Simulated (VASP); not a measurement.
All values below come from PBEsol GGA, VASP's PBE PAW potentials (set 64) (plane waves; VASP). For the first row: Run with 400 eV cut-off, 9×9×10 Γ-centred mesh, tetrahedra with Blöchl corrections, potentials Hf_pv Ge_d.

```tsv
system	energy (eV/atom)
HfGe₂ (relaxed from the AlB2 structure, space group P6/mmm)	-6.8077
Hf (hcp)	-10.5027
Ge (diamond)	-4.9367
```

The references are the elements' solids at the same level; no temperature or zero-point terms are added. The AlB2-type HfGe₂ cell is hypothetical and unstable against shear (negative C44); the real compound has the ZrSi2 structure.

Q: What is the formation energy per atom of HfGe2 in this hypothetical AlB2-type cell?

A: The references average (1×(-10.5027) + 2×(-4.9367))/3 = -6.7920 eV, so the formation energy is -6.8077 − (-6.7920) = -0.016 eV/atom.
